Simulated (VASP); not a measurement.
# A VASP study of Cd (Cadmium) (PBEsol): structure first, properties next, part 2 of 4

Wanted: the relaxed cell of Cd (Cadmium) and its properties. The start is a cell from a database of measured crystal structures.

VASP 6.6.1; PBEsol; plane waves and PAW (Cd).

Still holding for the runs below: The k-mesh is coarse for a metal.

So far. Step 2 (Relaxing cell and atoms (PBEsol)): It ends with forces that vanish by symmetry and a pressure of -0.02 GPa. The volume lies -4.0 % from that of the database's start, which holds the thermal and zero-point expansion of its experiment. The relaxed cell has a = 2.954, c = 5.484 Å (conventional setting).

## (3) Second relaxation

The basis stayed that of the start cell while the cell moved. A rerun from the cell reached resets it; the error of the finite cutoff stays. The mesh changes with the cell too.

Contents of INCAR:

```
SYSTEM = Cd
PREC = Accurate
ENCUT = 400
EDIFF = 1E-06
NELM = 100
ISMEAR = 1
SIGMA = 0.2
LREAL = .FALSE.
ALGO = Normal
GGA = PS
NBANDS = 18
LORBIT = 11
LWAVE = .FALSE.
LCHARG = .FALSE.
KPAR = 2
IBRION = 2
NSW = 60
ISIF = 3
EDIFFG = -0.01
```

Contents of POSCAR:

```
Cd
1.0
    2.9537504955      0.0000000000      0.0000000000
   -1.4768752478      2.5580229656      0.0000000000
    0.0000000000      0.0000000000      5.4836103045
Cd
2
Direct
    0.3333333333      0.6666666667      0.2500000000
    0.6666666667      0.3333333333      0.7500000000
```

Contents of KPOINTS:

```
Automatic mesh
0
Gamma
8 8 4
0 0 0
```

The projector-augmented-wave data sets are Cd (PBE family, release 64).

On the command line:

```sh
mpirun -np 2 vasp_std
```

Output:

```text
[banner, memory and clock lines left out]
running    2 mpi-ranks, on    1 nodes
 distrk:  each k-point on    1 cores,    2 groups
 distr:  one band on    1 cores,    1 groups

 POSCAR found type information on POSCAR Cd
 POSCAR found :  1 types and       2 ions
 [... a notice as in an earlier step ...]

 LDA part: xc-table for (Slater+PW92), standard interpolation
 POSCAR, INCAR and KPOINTS ok, starting setup
 FFT: planning ... GRIDC
 FFT: planning ... GRID_SOFT
 FFT: planning ... GRID
 WAVECAR not read
 entering main loop
       N       E                     dE             d eps       ncg     rms          rms(c)
DAV:   1     0.147489979894E+03    0.14749E+03   -0.11426E+04  1088   0.110E+03
DAV:   2     0.543806377296E+00   -0.14695E+03   -0.14328E+03  1110   0.318E+02
DAV:   3    -0.256423127543E+01   -0.31080E+01   -0.31026E+01  1270   0.538E+01
DAV:   4    -0.256887214288E+01   -0.46409E-02   -0.46404E-02  1228   0.184E+00
DAV:   5    -0.256888531676E+01   -0.13174E-04   -0.13174E-04  1188   0.995E-02    0.490E+00
DAV:   6    -0.239379496919E+01    0.17509E+00   -0.42549E-01  1156   0.823E+00    0.386E+00
DAV:   7    -0.237983769521E+01    0.13957E-01   -0.35428E-02  1188   0.180E+00    0.200E+00
DAV:   8    -0.237767282271E+01    0.21649E-02   -0.35862E-03  1126   0.777E-01    0.104E-01
DAV:   9    -0.237768676554E+01   -0.13943E-04   -0.30282E-05  1252   0.613E-02    0.448E-02
DAV:  10    -0.237770408117E+01   -0.17316E-04   -0.14075E-05  1152   0.415E-02    0.391E-03
DAV:  11    -0.237770432981E+01   -0.24864E-06   -0.12120E-07   620   0.339E-03
   1 F= -.23777043E+01 E0= -.23774419E+01  d E =-.237770E+01
 curvature:   0.00 expect dE= 0.000E+00 dE for cont linesearch  0.000E+00
 trial: gam= 0.00000 g(F)=  0.167E-49 g(S)=  0.946E-02 ort = 0.000E+00 (trialstep = 0.100E+01)
 search vector abs. value=  0.946E-02
 bond charge predicted
       N       E                     dE             d eps       ncg     rms          rms(c)
DAV:   1    -0.243980996681E+01   -0.62106E-01   -0.22075E+00  1118   0.130E+01    0.130E+00
DAV:   2    -0.240062026950E+01    0.39190E-01   -0.43725E-02  1120   0.280E+00    0.642E-01
DAV:   3    -0.238693919146E+01    0.13681E-01   -0.12420E-02  1124   0.106E+00    0.292E-01
DAV:   4    -0.238515610834E+01    0.17831E-02   -0.35530E-03  1142   0.514E-01    0.111E-01
DAV:   5    -0.238515908796E+01   -0.29796E-05   -0.21052E-04  1154   0.158E-01    0.295E-02
DAV:   6    -0.238515555544E+01    0.35325E-05   -0.19660E-05  1114   0.557E-02    0.509E-03
DAV:   7    -0.238515564883E+01   -0.93396E-07   -0.25717E-07   592   0.606E-03
   2 F= -.23851556E+01 E0= -.23843083E+01  d E =-.745132E-02
[... from here on, the cycles between the ionic steps are left out ...]
   3 F= -.23898568E+01 E0= -.23895248E+01  d E =-.121524E-01
   4 F= -.23909877E+01 E0= -.23908788E+01  d E =-.132834E-01
   5 F= -.23911500E+01 E0= -.23911924E+01  d E =-.134457E-01
   6 F= -.23940272E+01 E0= -.23930682E+01  d E =-.287711E-02
   7 F= -.23948141E+01 E0= -.23932497E+01  d E =-.366404E-02
   8 F= -.23975376E+01 E0= -.23962837E+01  d E =-.638757E-02
   9 F= -.24000496E+01 E0= -.24008885E+01  d E =-.889956E-02
  10 F= -.24006116E+01 E0= -.24007746E+01  d E =-.946160E-02
  11 F= -.24009227E+01 E0= -.24013853E+01  d E =-.977263E-02
  12 F= -.24022467E+01 E0= -.24031111E+01  d E =-.132406E-02
  13 F= -.24022491E+01 E0= -.24030975E+01  d E =-.132639E-02
  14 F= -.24042035E+01 E0= -.24049231E+01  d E =-.195441E-02
  15 F= -.24066982E+01 E0= -.24071768E+01  d E =-.444917E-02
  16 F= -.24066994E+01 E0= -.24071751E+01  d E =-.445035E-02
  17 F= -.24067179E+01 E0= -.24072049E+01  d E =-.185224E-04
 trial-energy change:   -0.000019  1 .order   -0.000018   -0.000022   -0.000015
 step:   0.9031(harm=  0.9031)  dis= 0.00000  next Energy=    -2.406734 (dE=-0.343E-04)
 bond charge predicted
       N       E                     dE             d eps       ncg     rms          rms(c)
DAV:   1    -0.240691295564E+01   -0.19501E-03   -0.68357E-03  1124   0.747E-01    0.792E-02
DAV:   2    -0.240678211059E+01    0.13085E-03   -0.19448E-04  1152   0.193E-01    0.364E-02
DAV:   3    -0.240674588858E+01    0.36222E-04   -0.30017E-05  1118   0.581E-02    0.201E-02
DAV:   4    -0.240673783003E+01    0.80586E-05   -0.11089E-05  1148   0.325E-02    0.499E-03
DAV:   5    -0.240673779903E+01    0.30998E-07   -0.10226E-06   548   0.116E-02
  18 F= -.24067378E+01 E0= -.24072536E+01  d E =-.383937E-04
 curvature:  -0.46 expect dE=-0.141E-05 dE for cont linesearch -0.153E-06
 trial: gam=-0.00120 g(F)=  0.128E-46 g(S)=  0.308E-05 ort = 0.507E-05 (trialstep = 0.410E+00)
 search vector abs. value=  0.307E-05
 reached required accuracy - stopping structural energy minimisation
```

It took 44 s on 2 MPI ranks of AMD EPYC 7R43, shared host; peak memory 0.23 GiB.

OUTCAR, selected parts (step 3):

```text
  LATTYP: Found a hexagonal cell.
 ALAT       =     2.9537504955
 C/A-ratio  =     1.8564906931

 Found     30 irreducible k-points:

   k-points           NKPTS =     30   k-points in BZ     NKDIM =     30   number of bands    NBANDS=     18

   dimension x,y,z NGX =    20 NGY =   20 NGZ =   36
   dimension x,y,z NGXF=    40 NGYF=   40 NGZF=   72

   ENCUT  =  400.0 eV  29.40 Ry    5.42 a.u.   4.82  4.82  8.94*2*pi/ulx,y,z

   NELECT =      24.0000    total number of electrons

 E-fermi :   3.1326

 k-point     1 :       0.0000    0.0000    0.0000
  band No.  band energies     occupation
    ...
      9      -5.7360      2.00000
     10      -5.2260      2.00000
     11      -5.2260      2.00000
     12       0.4331      2.00000
     13       1.7139      2.00000
     14      16.5500      0.00000
     15      16.5500      0.00000
     16      16.7546      0.00000
     17      17.6776      0.00000
     18      18.3799      0.00000

 k-point     2 :       0.1250    0.0000    0.0000
  band No.  band energies     occupation
    ...
      9      -5.7308      2.00000
     10      -5.4070      2.00000
     11      -5.2063      2.00000
     12       1.0385      2.00000
     13       1.9228      2.00000
     14      12.7072      0.00000
     15      14.5942      0.00000
     16      16.1003      0.00000
     17      18.1602      0.00000
     18      18.4355      0.00000

  Total       -0.0079858     -0.0079858      0.0002704      0.0000000      0.0000000     -0.0000000
  in kB       -0.3138692     -0.3138692      0.0106288      0.0000000      0.0000000     -0.0000000
  external PRESSURE =      -0.2057032 kB  Pullay stress =       0.0000000 kB

  energy-cutoff  :      400.00
  volume of cell :       40.76
      direct lattice vectors                 reciprocal lattice vectors
     3.048101965 -0.000000000  0.000000000     0.328073014  0.189413043 -0.000000000
    -1.524050983  2.639733735  0.000000000     0.000000000  0.378826086 -0.000000000
     0.000000000  0.000000000  5.066283011    -0.000000000 -0.000000000  0.197383367

 POSITION                                       TOTAL-FORCE (eV/Angst)
 -----------------------------------------------------------------------------------
     -0.00000      1.75982      1.26657         0.000000      0.000000      0.000000
      1.52405      0.87991      3.79971        -0.000000     -0.000000     -0.000000
 -----------------------------------------------------------------------------------
    total drift:                               -0.000000      0.000000      0.000000

  FREE ENERGIE OF THE ION-ELECTRON SYSTEM (eV)
  ---------------------------------------------------
  free  energy   TOTEN  =        -2.4067377990 eV

  energy  without entropy=       -2.4082852982  energy(sigma->0) =       -2.40725363

 total charge
# of ion       s       p       d       tot
------------------------------------------
    1        0.515   0.334   9.477  10.326
    2        0.515   0.334   9.477  10.326
--------------------------------------------------
tot          1.031   0.667  18.954  20.652

[... 3 parts as in an earlier step ...]

[... 7 further parts left out ...]
```

Step by step:

| step | energy less that of the first step (eV) | largest force (eV/Å) | pressure (GPa) | volume (Å³) |
| --- | --- | --- | --- | --- |
| 1 | 0.0000 | 0.0000 | 0.30 | 41.43 |
| 2 | -0.0075 | 0.0000 | -0.43 | 41.66 |
| 3 | -0.0122 | 0.0000 | -1.52 | 42.10 |
| 4 | -0.0133 | 0.0000 | -1.13 | 41.93 |
| 5 | -0.0134 | 0.0000 | -1.33 | 41.98 |
| 6 | -0.0163 | 0.0000 | -0.59 | 41.41 |
| 7 | -0.0171 | 0.0000 | -0.29 | 41.18 |
| 8 | -0.0198 | 0.0000 | 0.20 | 40.71 |
| 9 | -0.0223 | 0.0000 | 1.94 | 39.77 |
| 10 | -0.0229 | 0.0000 | 1.05 | 40.21 |
| 11 | -0.0232 | 0.0000 | 1.38 | 40.06 |
| 12 | -0.0245 | 0.0000 | 1.66 | 39.93 |
| 13 | -0.0245 | 0.0000 | 1.63 | 39.92 |
| 14 | -0.0265 | 0.0000 | 1.29 | 40.12 |
| 15 | -0.0290 | 0.0000 | 0.08 | 40.72 |
| 16 | -0.0290 | 0.0000 | 0.05 | 40.74 |
| 17 | -0.0290 | 0.0000 | 0.02 | 40.75 |
| 18 | -0.0290 | 0.0000 | -0.02 | 40.76 |

| conventional cell, symmetrised | before | after | change |
| --- | --- | --- | --- |
| a (Å) | 2.954 | 3.048 | +3.2 % |
| b (Å) | 2.954 | 3.048 | +3.2 % |
| c (Å) | 5.484 | 5.066 | -7.6 % |
| volume (Å³/atom) | 20.72 | 20.38 | -1.6 % |

The relaxed structure:

```xyz
2
Lattice="3.0481 0.0000 0.0000 -1.5241 2.6397 0.0000 0.0000 0.0000 5.0663" Properties=species:S:1:pos:R:3 pbc="T T T"
Cd    0.0000    1.7598    1.2666
Cd    1.5241    0.8799    3.7997
```

This step gave:

* irreducible k-points: 30
* free energy (TOTEN): -2.407 eV
* energy at zero smearing: -2.407 eV
* Fermi energy: 3.133 eV
* pressure: -0.02057 GPa
* SCF cycles over all ionic steps: 114

It ends with forces that vanish by symmetry and a pressure of -0.02 GPa.

## (4) Density, ELF and potential (PBEsol)

A single point on the relaxed cell gives a clean self-consistent state, with density, ELF and potential written out.

Changes to INCAR since step 3:

```diff
@@ -13,7 +13,5 @@
 LWAVE = .FALSE.
-LCHARG = .FALSE.
-KPAR = 2
-IBRION = 2
-NSW = 60
-ISIF = 3
-EDIFFG = -0.01
+LCHARG = .TRUE.
+ISIF = 2
+LELF = .TRUE.
+LVHAR = .TRUE.
```

Contents of POSCAR:

```
Cd
1.0
    3.0481019652      0.0000000000      0.0000000000
   -1.5240509827      2.6397337353      0.0000000000
    0.0000000000      0.0000000000      5.0662830111
Cd
2
Direct
    0.3333333333      0.6666666667      0.2500000000
    0.6666666667      0.3333333333      0.7500000000
```

Contents of KPOINTS:

```
Automatic mesh
0
Gamma
7 7 4
0 0 0
```

On the command line:

```sh
mpirun -np 2 vasp_std
```

Output:

```text
[banner, memory and clock lines left out]
running    2 mpi-ranks, on    1 nodes
 distrk:  each k-point on    2 cores,    1 groups
 distr:  one band on    1 cores,    2 groups

 POSCAR found type information on POSCAR Cd
 POSCAR found :  1 types and       2 ions
 [... a notice as in an earlier step ...]

 LDA part: xc-table for (Slater+PW92), standard interpolation
 POSCAR, INCAR and KPOINTS ok, starting setup
 FFT: planning ... GRIDC
 FFT: planning ... GRID_SOFT
 FFT: planning ... GRID
 WAVECAR not read
 entering main loop
       N       E                     dE             d eps       ncg     rms          rms(c)
DAV:   1     0.147626369273E+03    0.14763E+03   -0.11535E+04   888   0.112E+03
DAV:   2     0.554465150916E+00   -0.14707E+03   -0.14345E+03   886   0.318E+02
DAV:   3    -0.260195616911E+01   -0.31564E+01   -0.31508E+01   990   0.535E+01
DAV:   4    -0.260669476667E+01   -0.47386E-02   -0.47383E-02   980   0.186E+00
DAV:   5    -0.260670704278E+01   -0.12276E-04   -0.12276E-04   950   0.964E-02    0.516E+00
DAV:   6    -0.243556033797E+01    0.17115E+00   -0.40788E-01   928   0.814E+00    0.405E+00
DAV:   7    -0.242165585505E+01    0.13904E-01   -0.36493E-02   952   0.186E+00    0.203E+00
DAV:   8    -0.241968410754E+01    0.19717E-02   -0.35555E-03   904   0.799E-01    0.108E-01
DAV:   9    -0.241969624680E+01   -0.12139E-04   -0.12397E-05   994   0.408E-02    0.458E-02
DAV:  10    -0.241971103571E+01   -0.14789E-04   -0.12328E-05   924   0.388E-02    0.266E-03
DAV:  11    -0.241971140539E+01   -0.36968E-06   -0.17945E-07   468   0.470E-03
   1 F= -.24197114E+01 E0= -.24182685E+01  d E =-.432858E-02
```

Wall time 4.6 s (2 MPI ranks); peak memory 0.17 GiB.

From OUTCAR (step 4):

```text
  LATTYP: Found a hexagonal cell.
 ALAT       =     3.0481019652
 C/A-ratio  =     1.6621107394

 Found     24 irreducible k-points:

   ENCUT  =  400.0 eV  29.40 Ry    5.42 a.u.   4.97  4.97  8.26*2*pi/ulx,y,z

   NELECT =      24.0000    total number of electrons

 E-fermi :   3.3423

 k-point     1 :       0.0000    0.0000    0.0000
  band No.  band energies     occupation
    ...
      9      -5.7168      2.00000
     10      -5.2069      2.00000
     11      -5.2069      2.00000
     12       0.4395      2.00000
     13       1.7188      2.00000
     14      16.5546      0.00000
     15      16.5546      0.00000
     16      16.7528      0.00000
     17      17.6787      0.00000
     18      18.3780      0.00000

 k-point     2 :       0.1429    0.0000    0.0000
  band No.  band energies     occupation
    ...
      9      -5.5993      2.00000
     10      -5.4299      2.00000
     11      -5.1823      2.00000
     12       1.2199      2.00000
     13       1.9944      2.00000
     14      12.0482      0.00000
     15      14.2571      0.00000
     16      15.9914      0.00000
     17      17.8538      0.00000
     18      18.0656      0.00000

  Total       -0.3642515     -0.3642515      1.3334172      0.0000000      0.0000000     -0.0000000
  in kB      -14.3163667    -14.3163668     52.4079974      0.0000000      0.0000000     -0.0000000
  external PRESSURE =       7.9250880 kB  Pullay stress =       0.0000000 kB

  energy-cutoff  :      400.00
  volume of cell :       40.76
      direct lattice vectors                 reciprocal lattice vectors
     3.048101965  0.000000000  0.000000000     0.328073014  0.189413043  0.000000000
    -1.524050983  2.639733735  0.000000000     0.000000000  0.378826086  0.000000000
     0.000000000  0.000000000  5.066283011     0.000000000  0.000000000  0.197383367

 POSITION                                       TOTAL-FORCE (eV/Angst)
 -----------------------------------------------------------------------------------
     -0.00000      1.75982      1.26657        -0.000000     -0.000000      0.000000
      1.52405      0.87991      3.79971         0.000000      0.000000      0.000000
 -----------------------------------------------------------------------------------
    total drift:                               -0.000000      0.000000     -0.000000

  FREE ENERGIE OF THE ION-ELECTRON SYSTEM (eV)
  ---------------------------------------------------
  free  energy   TOTEN  =        -2.4197114054 eV

  energy  without entropy=       -2.4153828232  energy(sigma->0) =       -2.41826854

 total charge
# of ion       s       p       d       tot
------------------------------------------
    1        0.531   0.323   9.479  10.333
    2        0.531   0.323   9.479  10.333
--------------------------------------------------
tot          1.061   0.646  18.958  20.665

[... 4 parts as in an earlier step ...]

[... 7 further parts left out ...]
```

Numbers from this step:

* SCF cycles: 11
* irreducible k-points: 24
* free energy (TOTEN): -2.420 eV
* energy at zero smearing: -2.418 eV
* Fermi energy: 3.342 eV
* pressure: 0.7925 GPa

Valence electrons inside each PAW sphere by angular momentum. Sphere charges, by row:

| atom | s (e) | p (e) | d (e) | tot (e) |
| --- | --- | --- | --- | --- |
| Cd1 | 0.531 | 0.323 | 9.479 | 10.33 |
| Cd2 | 0.531 | 0.323 | 9.479 | 10.33 |

ELF in the ac plane at fractional y = 0.333, with atoms of Cd within 0.2 Å of it. It is the smooth field of the valence electrons, not physical close to the nuclei.

Ten even steps from '_' (0.00) to '@' (0.30):
```
##############****########******
############**##%%@@@@@@@@@@##**
**########**##@@@@%%##**%%@@@@##
##**######**%%@@##--....::**@@@@
##**####**##@@%%--________::##@@
%%**####**##@@##::________..++@@
%%**####**##@@##::________..++@@
##**####**##@@%%--________::##@@
##**######**%%@@##--....::**@@@@
**########**##@@@@%%##**%%@@@@##
############**##%%@@@@@@@@@@##**
##############****########******
**########**######********######
##################%%%%%%%%######
##**********####%%%%%%@@%%%%####
****######**####%%@@@@@@@@%%%%##
##%%%%%%%%######%%@@@@@@@@%%##**
%%@@@@@@@@%%######%%@@@@@@%%****
%%@@@@@@@@%%######%%@@@@@@%%**##
%%@@@@@@@@%%######%%@@@@@@%%**##
%%@@@@@@@@%%######%%@@@@@@%%****
##%%%%%%%%######%%@@@@@@@@%%##**
****######**####%%@@@@@@@@%%%%##
##**********####%%%%%%@@%%%%####
##################%%%%%%%%######
**########**######********######
```
Columns run along a (3.0 Å), rows up along c (5.1 Å). Atoms in or near the plane, at fractional coordinates: Cd at (0.67, 0.75).

Electrostatic potential energy in the ac plane at fractional y = 0.333, with atoms of Cd within 0.2 Å of it. With pseudopotentials it is smooth inside the atoms' cores, unlike the true potential.

Ten even steps from '_' (-16 eV) to '@' (1 eV):
```
@@@@@@@@@@@@%%%%##**++++++**##%%
%%@@@@@@@@@@##**==--::::::--++##
##@@@@@@@@%%**--::........::--++
**%%@@@@%%##==::..________..::--
++##%%@@%%**--..____________..::
==##%%%%##++::..____________..::
==##%%%%##++::..____________..::
++##%%@@%%**--..____________..::
**%%@@@@%%##==::..________..::--
##@@@@@@@@%%**--::........::--++
%%@@@@@@@@@@##**==--::::::--++##
@@@@@@@@@@@@%%%%##**++++++**##%%
@@@@@@@@@@@@@@@@%%%%%%%%%%%%@@@@
@@@@@@@@@@@@@@@@@@@@@@@@@@@@@@@@
%%%%####%%%%%%@@@@@@@@@@@@@@@@@@
##********##%%%%@@@@@@@@@@@@@@%%
**++======++##%%@@@@@@@@@@@@%%##
++--------==**##%%@@@@@@@@@@%%**
==--::::--==++##%%@@@@@@@@%%##**
==--::::--==++##%%@@@@@@@@%%##**
++--------==**##%%@@@@@@@@@@%%**
**++======++##%%@@@@@@@@@@@@%%##
##********##%%%%@@@@@@@@@@@@@@%%
%%%%####%%%%%%@@@@@@@@@@@@@@@@@@
@@@@@@@@@@@@@@@@@@@@@@@@@@@@@@@@
@@@@@@@@@@@@@@@@%%%%%%%%%%%%@@@@
```
Columns run along a (3.0 Å; values clipped at the 3rd and 97th percentile), rows up along c (5.1 Å). Atoms in or near the plane, at fractional coordinates: Cd at (0.67, 0.75).

Valence density in the ac plane at fractional y = 0.333, with atoms of Cd within 0.2 Å of it. It is the smooth field of the valence electrons, not physical close to the nuclei.

Ten steps, logarithmic in the rise over the least value, from '0' (0.1 e/Å³) to '9' (9.1 e/Å³):
```
0000000122222211
1000001234444321
1000012356666542
2100123567888754
3110124678999864
3211124689999875
3211124689999875
3110124678999864
2100123567888754
1000012356666542
1000001234444321
0000000122222211
0000000011111100
0000000000000000
1111110000000000
1222221100000001
2333322100000011
3344432110000012
3444433210000112
3444433210000112
3344432110000012
2333322100000011
1222221100000001
1111110000000000
0000000000000000
0000000011111100
```
Columns run along a (3.0 Å), rows up along c (5.1 Å). Atoms in or near the plane, at fractional coordinates: Cd at (0.67, 0.75).

In this run the pressure is 0.79 GPa, with stress components up to 5.24 GPa and forces up to 0.000 eV/Å, so either the cell is not fully relaxed at these settings or the loop stopped before the stress settled.

(Part 2 of 4 ends here.)

[Lines on the potential files, build, host, timing and source positions are cut from VASP's logs without a mark.]

[Logs are printed without paths, hosts, clocks, repeated set-up lines and the standing remarks that a program may print on its own settings, such as how far it seeks lower states.]

[Hosts, paths, dates, database ids (printed as entryN), source tags and the programs' standing remarks are cut or masked in the printed files.]

[A measured line is paired with the nearest computed mode of its activity, which favours agreement.]

[In band tables of VASP the shares of atoms and orbitals are scaled to a sum of 1 inside the atoms' spheres.]
